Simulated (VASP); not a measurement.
VASP runs on TiSe$_{2}$ (1T layered) share one base input (PBE GGA, plane waves, VASP's PBE PAW potentials (set 64)) and change the settings named in each case.

File POSCAR:
```
TiSe2
1
    1.8054000000    -3.1270450000     0.0000000000
    1.8054000000     3.1270450000     0.0000000000
    0.0000000000     0.0000000000     6.1302000000
Ti Se
1 2
Direct
  0.0000000000   0.0000000000   0.0000000000
  0.3333330000   0.6666670000   0.2550000000
  0.6666670000   0.3333330000   0.7450000000
```

**INCAR**
```
# general
SYSTEM  = TiSe2
PREC    = Accurate
ENCUT   = 400
LREAL   = .FALSE.
LASPH   = .TRUE.

# electronic loop
EDIFF   = 1E-6
NELM    = 100
ALGO    = Normal
LMAXMIX = 4

# smearing
ISMEAR  = 1
SIGMA   = 0.1

# functional
GGA     = PE

# ions
ISIF    = 2

# output
LWAVE   = .FALSE.
LCHARG  = .FALSE.
```

File KPOINTS:
```
Automatic
0
G
9 9 5
0 0 0
```

POTCAR, in this order: Ti_sv Se (PBE.64 set). Program: vasp_std.

```tsv
change	E(σ→0) (eV/atom)	pressure (GPa)	−TS (eV)
base run	-6.0506	-3.30	-0.0008
LDAU = .TRUE., LDAUJ = 0 0, LDAUL = 2 -1, LDAUTYPE = 2, LDAUU = 1.0 0	-5.8188	-2.60	-0.0003
LDAU = .TRUE., LDAUJ = 0 0, LDAUL = 2 -1, LDAUTYPE = 2, LDAUU = 2.0 0	-5.5929	-1.89	0.0001
LDAU = .TRUE., LDAUJ = 0 0, LDAUL = 2 -1, LDAUTYPE = 2, LDAUU = 3.0 0	-5.3730	-1.17	0.0000
LDAU = .TRUE., LDAUJ = 0 0, LDAUL = 2 -1, LDAUTYPE = 2, LDAUU = 4.0 0	-5.1593	(withheld)	0.0000
LDAU = .TRUE., LDAUJ = 0 0, LDAUL = 2 -1, LDAUTYPE = 2, LDAUU = 5.0 0	-4.9521	0.35	0.0005
LDAU = .TRUE., LDAUJ = 0 0, LDAUL = 2 -1, LDAUTYPE = 2, LDAUU = 6.0 0	-4.7506	1.08	0.0006
LDAU = .TRUE., LDAUJ = 0 0, LDAUL = 2 -1, LDAUTYPE = 2, LDAUU = 8.0 0	-4.3632	2.43	0.0001
LDAU = .TRUE., LDAUJ = 0 0, LDAUL = 2 -1, LDAUTYPE = 2, LDAUU = 5.0 0, LMAXMIX = 2	-4.9521	0.36	0.0005
```

Task: Fill in the missing entries.

Result: 
- LDAU = .TRUE., LDAUJ = 0 0, LDAUL = 2 -1, LDAUTYPE = 2, LDAUU = 4.0 0, pressure (GPa): -0.41

Energies of different potentials or functionals have different zeros.

Left out are runs that ran out of time, are held back, or changed the cell or the kind of run, fixed moments of cells without a moment, rows past the twelfth, gaps on odd meshes, pressures of charged cells and columns that move by less than the noise.

The compound is TiSe2 in the 1T layered structure. The cell was not relaxed at this level.
